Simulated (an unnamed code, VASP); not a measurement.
# P in two plane-wave programs, part 2 of 2

One calculation is typed for both programs; each brings its own data sets. How far apart do they land? Of the first pair: The structure shown is the start of the unnamed-code relaxation below; VASP solves that cell, so the two are compared at the walk's first step.

VASP 6.6.1 and the unnamed code.

So far: Set-up; the unnamed code: relaxation, PBEsol with D3(BJ); VASP: single point, PBEsol with D3(BJ), start cell, pair 1.

### 3. VASP: single point, PBEsol with D3(BJ), start cell, pair 1 (continued)

Level of this step: PBEsol with D3(BJ); plane waves and PAW (P) (VASP).

Numbers of over 12 decimals in the logs are rounded to 6 here.

OUTCAR, selected parts (step 3):

```text
ion  position               nearest neighbor table
   1  0.333  0.667  0.521-   2 2.26   2 2.26   2 2.26
   2  0.667  0.333  0.479-   1 2.26   1 2.26   1 2.26

  LATTYP: Found a hexagonal cell.
 ALAT       =     3.2800000000
 C/A-ratio  =     9.0548780488

 Subroutine GETGRP returns: Found 12 space group operations
 (whereof 12 operations were pure point group operations)

The static configuration has the point symmetry D_3d.

 Found     12 irreducible k-points:

   k-points           NKPTS =     12   k-points in BZ     NKDIM =     12   number of bands    NBANDS=     11

   dimension x,y,z NGX =    24 NGY =   24 NGZ =  196
   dimension x,y,z NGXF=    48 NGYF=   48 NGZF=  392

   ENCUT  =  400.0 eV  29.40 Ry    5.42 a.u.   5.35  5.35 48.43*2*pi/ulx,y,z

   NELECT =      10.0000    total number of electrons

 k-points in reciprocal lattice and weights: Automatic mesh
   0.00000000  0.00000000  0.00000000       0.012
   0.11111111 -0.00000000  0.00000000       0.074
   0.22222222 -0.00000000  0.00000000       0.074
   0.33333333 -0.00000000  0.00000000       0.074
   0.44444444 -0.00000000  0.00000000       0.074
   0.11111111  0.11111111  0.00000000       0.074
   0.22222222  0.11111111  0.00000000       0.148
   0.33333333  0.11111111  0.00000000       0.148
   0.44444444  0.11111111  0.00000000       0.074
   0.22222222  0.22222222  0.00000000       0.074
   0.33333333  0.22222222  0.00000000       0.148
   0.33333333  0.33333333  0.00000000       0.025

 dipolmoment           0.000000      0.000000     -0.000000 electrons x Angstroem

 average (electrostatic) potential at core
       1 -92.5540       2 -92.5540

 E-fermi :  -3.6934

 k-point     1 :       0.0000    0.0000    0.0000
  band No.  band energies     occupation
      1     -18.7290      2.00000
      2     -11.0444      2.00000
      3      -5.0364      2.00000
      4      -4.7266      2.00000
      5      -4.7266      2.00000
      6      -0.8662      0.00000
      7      -0.7250      0.00000
      8      -0.7250      0.00000
      9       0.8224      0.00000
     10       1.3571      0.00000
    ...

 k-point     2 :       0.1111   -0.0000    0.0000
  band No.  band energies     occupation
      1     -18.5300      2.00000
      2     -10.9129      2.00000
      3      -6.1365      2.00000
      4      -5.1429      2.00000
      5      -4.9214      2.00000
      6      -1.2598      0.00000
      7      -0.1970      0.00000
      8       0.4480      0.00000
      9       1.0790      0.00000
     10       1.5610      0.00000
    ...

 k-point     3 :       0.2222   -0.0000    0.0000
  band No.  band energies     occupation
      1     -17.9408      2.00000
      2     -10.7153      2.00000
      3      -8.1844      2.00000
      4      -5.8984      2.00000
      5      -4.6897      2.00000
      6      -2.2123      0.00000
      7       0.5850      0.00000
      8       0.6966      0.00000
      9       1.6896      0.00000
     10       2.2907      0.00000
    ...

 Edisp (eV)   -0.28296

  Total      -0.99679    -0.99679    -0.18220     0.00000     0.00000     0.00000
  in kB      -5.77137    -5.77137    -1.05490     0.00000     0.00000     0.00000
  external pressure =       -4.20 kB  Pullay stress =        0.00 kB

  energy-cutoff  :      400.00
  volume of cell :      276.72
      direct lattice vectors                 reciprocal lattice vectors
     3.280000000  0.000000000  0.000000000     0.304878049  0.176021444  0.000000000
    -1.640000000  2.840563000  0.000000000     0.000000000  0.352042887  0.000000000
     0.000000000  0.000000000 29.700000000     0.000000000  0.000000000  0.033670034

 POSITION                                       TOTAL-FORCE (eV/Angst)
 -----------------------------------------------------------------------------------
      0.00000      1.89371     15.47000         0.000000     -0.000000     -0.143864
      1.64000      0.94685     14.23000        -0.000000      0.000000      0.143864
 -----------------------------------------------------------------------------------
    total drift:                                0.000000     -0.000147     -0.000000

  FREE ENERGIE OF THE ION-ELECTRON SYSTEM (eV)
  ---------------------------------------------------
  free  energy   TOTEN  =       -11.6735962687 eV

  energy  without entropy=      -11.6735962687  energy(sigma->0) =      -11.67359627

 vacuum level on the upper side and lower side of the slab         1.566         1.566

 total charge
# of ion       s       p       d       tot
------------------------------------------
    1        1.093   1.346   0.000   2.439
    2        1.093   1.346   0.000   2.439
--------------------------------------------------
tot          2.186   2.691   0.000   4.877

[... 3 further parts left out ...]
```

### 4. Side by side

Known differences besides the potentials themselves: the unnamed code cuts the interaction across the vacuum, VASP repeats the sheet with a dipole correction (LDIPOL); the cutoff is 420 eV in the unnamed code and 400 eV in VASP; the unnamed code makes its cores anew for this functional, VASP keeps those of its PBE data sets. Total energies have different zeros and are not compared.

Forces (eV/Å; atoms numbered as in POSCAR):

| atom | unnamed code x, y, z | VASP x, y, z |
| --- | --- | --- |
| P1 | 0.000, 0.000, -0.086 | 0.000, 0.000, -0.144 |
| P2 | 0.000, 0.000, 0.086 | 0.000, 0.000, 0.144 |

The forces differ by 34 meV/Å r.m.s., which is 40.5 % of the r.m.s. force of 0.083 eV/Å (both taken over all components). Where the cell holds vacuum, a pressure given here is an average over it and none of the material.

### 5. The unnamed code: relaxation, PBEsol with D3(BJ)

This run makes the geometry at which the two programs are then compared.

The structure compared here is the end of the unnamed-code relaxation.

This is the run of step 2 again, met here at its other cell.

### 6. VASP: single point, PBEsol with D3(BJ), relaxed cell, pair 2

The same cell, functional, mesh and smearing now go to VASP, with its own data sets.

Input file INCAR:

```
SYSTEM = P
PREC = Accurate
ENCUT = 400
EDIFF = 1E-06
NELM = 120
ISMEAR = -1
SIGMA = 0.02
LREAL = .FALSE.
ALGO = Normal
GGA = PS
IVDW = 12
NBANDS = 11
LORBIT = 11
LWAVE = .FALSE.
LCHARG = .FALSE.
ISIF = 2
LDIPOL = .TRUE.
IDIPOL = 3
DIPOL = 0.5 0.5 0.5
LVHAR = .TRUE.
LASPH = .TRUE.
GGA_COMPAT = .FALSE.
EFERMI = MIDGAP
NELMDL = -8
KPAR = 2
```

Input file POSCAR:

```
P
1.0
    3.2186668628      0.0000000000      0.0000000000
   -1.6093334314      2.7874472695      0.0000000000
    0.0000000000      0.0000000000     29.7000000000
P
2
Direct
    0.3333333333      0.6666666667      0.5210197177
    0.6666666666      0.3333333334      0.4789802823
```

Input file KPOINTS:

```
Automatic mesh
0
Gamma
9 9 1
0 0 0
```

The projector-augmented-wave data sets are P (PBE family, release 64).

The run is started by

```bash
mpirun -np 2 vasp_std
```

What it wrote:

```text
[banner, memory and clock lines left out]
running    2 mpi-ranks, on    1 nodes
[...]
[... a notice as in an earlier step ...]

 LDA part: xc-table for (Slater+PW92), standard interpolation
 POSCAR, INCAR and KPOINTS ok, starting setup
[...]
entering main loop
       N       E                     dE             d eps       ncg     rms          rms(c)
DAV:   1     0.645674810329E+02    0.64567E+02   -0.26417E+03   272   0.481E+02
DAV:   2    -0.539950810861E+01   -0.69967E+02   -0.57490E+02   424   0.912E+01
DAV:   3    -0.114743889583E+02   -0.60749E+01   -0.60671E+01   418   0.389E+01
DAV:   4    -0.115270235679E+02   -0.52635E-01   -0.52574E-01   391   0.412E+00
[...]
DAV:  22    -0.113976675789E+02   -0.14895E-05   -0.58220E-08   330   0.836E-04    0.387E-04
DAV:  23    -0.113976690954E+02   -0.15165E-05   -0.23878E-08   293   0.469E-04    0.407E-04
DAV:  24    -0.113976697750E+02   -0.67954E-06   -0.86924E-09   293   0.229E-04
   1 F= -.11691927E+02 E0= -.11691927E+02  d E =-.175489E-20
```

Hardware: 2 MPI ranks of AMD EPYC 7571, shared host.

From OUTCAR (step 6):

```text
 Edisp (eV)   -0.29426

  Total      -0.01739    -0.01739    -0.08295     0.00000     0.00000     0.00000
  in kB      -0.10455    -0.10455    -0.49878     0.00000     0.00000     0.00000
  external pressure =       -0.24 kB  Pullay stress =        0.00 kB

 POSITION                                       TOTAL-FORCE (eV/Angst)
 -----------------------------------------------------------------------------------
     -0.00000      1.85830     15.47429         0.000000      0.000000     -0.063445
      1.60933      0.92915     14.22571        -0.000000     -0.000000      0.063445
 -----------------------------------------------------------------------------------
    total drift:                                0.000000     -0.000000     -0.000000

  FREE ENERGIE OF THE ION-ELECTRON SYSTEM (eV)
  ---------------------------------------------------
  free  energy   TOTEN  =       -11.6919270962 eV

  energy  without entropy=      -11.6919270962  energy(sigma->0) =      -11.69192710

[... 1 part as in an earlier step ...]

[... 2 further parts left out ...]
[key lines of the parts left out:]
E-fermi :  -3.5262
```

### 7. Differences

Compared:

| quantity | unnamed code | VASP | difference |
| --- | --- | --- | --- |
| gap on the k mesh (eV) | 1.831 | 1.835 | -0.004 |

Forces (eV/Å; atoms numbered as in POSCAR):

| atom | unnamed code x, y, z | VASP x, y, z |
| --- | --- | --- |
| P1 | 0.000, 0.000, 0.000 | 0.000, 0.000, -0.063 |
| P2 | 0.000, 0.000, 0.000 | 0.000, 0.000, 0.063 |

The forces differ by 37 meV/Å r.m.s., where the r.m.s. force is 0.000 eV/Å in the unnamed code and 0.037 eV/Å in VASP: the atoms lie near their places of rest in the unnamed code, so a percentage would say little (all taken over all components). A gap on the mesh is an upper bound, since the band edges may lie between its points. Where the cell holds vacuum, a pressure given here is an average over it and none of the material.

### 8. Results

```yaml
r_m_s_force_difference_single_point_pbesol_with_d3_bj_start_cell_pair_1: 34 meV/Å
r_m_s_force_difference_single_point_pbesol_with_d3_bj_relaxed_cell_pair_2: 37 meV/Å
```

The r.m.s. force difference is 37 meV/Å (single point, PBEsol with D3(BJ), relaxed cell, pair 2), beyond the 12 meV/Å picked in this series as the mark of a large difference. What causes the difference of the single point, PBEsol with D3(BJ), start cell, pair 1 pair stays open here. What causes the difference of the single point, PBEsol with D3(BJ), relaxed cell, pair 2 pair stays open here. How closely two codes agree says nothing of how well the functional describes the real material.

[Lines on the potential files, build, host, timing and source positions are cut from VASP's logs without a mark.]

[Logs are printed without paths, hosts, clocks, repeated set-up lines and the standing remarks that a program may print on its own settings, such as how far it seeks lower states.]

[Hosts, paths, dates, database ids (printed as entryN), source tags and the programs' standing remarks are cut or masked in the printed files.]

[VASP runs that did not converge can be left out without a line of their own.]
